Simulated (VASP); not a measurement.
Calculation: PBEsol GGA, VASP's PBE PAW potentials (set 64) (plane waves; VASP).

A VASP calculation is set up with these files.

**KPOINTS**
```
Automatic mesh
0
Gamma
6 6 4
0 0 0
```

**POSCAR**
```
PbI2
1
    2.2667491930    -3.9261249263     0.0000000000
    2.2667491930     3.9261249263     0.0000000000
    0.0000000000     0.0000000000     7.0544333876
Pb I
1 2
Direct
  0.0000000000   0.0000000000   0.0000000000
  0.3333330000   0.6666670000   0.2648383007
  0.6666670000   0.3333330000   0.7351616993
```

INCAR:
```
# general
SYSTEM  = PbI2
PREC    = Accurate
ENCUT   = 530
LREAL   = .False.
LASPH   = .True.   # aspherical one-centre terms

# electronic loop
EDIFF   = 1E-7   # SCF stop (eV)
NELM    = 100   # most electronic steps
ALGO    = Normal   # blocked Davidson
LMAXMIX = 4

# smearing
ISMEAR  = 0   # Gaussian
SIGMA   = 0.05

# functional
GGA     = PS   # PBEsol

# ions
IBRION  = 6
NSW     = 1   # most ionic steps
ISIF    = 3   # ions, shape and volume
POTIM   = 0.015   # step
NFREE   = 2

# output
LWAVE   = .False.
LCHARG  = .False.
```

POTCAR, in this order: Pb_d I (PBE.64 set). Program: vasp_std.

Output of the run:

File OUTCAR:
```
 ion  position               nearest neighbor table
   1  0.000  0.000  0.000-   2 3.22   3 3.22   3 3.22   2 3.22   3 3.22   2 3.22
   2  0.333  0.667  0.265-   1 3.22   1 3.22   1 3.22
   3  0.667  0.333  0.735-   1 3.22   1 3.22   1 3.22
  LATTYP: Found a hexagonal cell.
 ALAT       =     4.5334985211
 C/A-ratio  =     1.5560683112
 Subroutine PRICEL returns:
 Original cell was already a primitive cell.
 Subroutine GETGRP returns: Found 12 space group operations
The static configuration has the point symmetry D_3d.
The dynamic configuration has the point symmetry D_3d.
 Subroutine INISYM returns: Found 12 space group operations
 Subroutine IBZKPT returns following result:
 Found     24 irreducible k-points:

 Following reciprocal coordinates:
            Coordinates               Weight
  0.000000  0.000000  0.000000      1.000000
  0.166667  0.000000  0.000000      6.000000
  0.333333  0.000000  0.000000      6.000000
  0.500000 -0.000000  0.000000      3.000000
  0.166667  0.166667  0.000000      6.000000
  0.333333  0.166667  0.000000     12.000000
  0.333333  0.333333  0.000000      2.000000
...
```

VASP stops with an error: RE_READ_KPOINTS: the new IBZ does not contain all k-points of the original IBZ. ... try setting KBLOWUP=.FALSE. ... as a last resort: switch off symmetry ----> I REFUSE TO CONTINUE WITH THIS SICK JOB ... BYE!!! <----

Without a dispersion term in the relaxation, distances and binding between the weakly bound layers, chains or molecules are unreliable, and so is what depends on them.

The compound is PbI2 in the 1T layered structure. It was relaxed first.
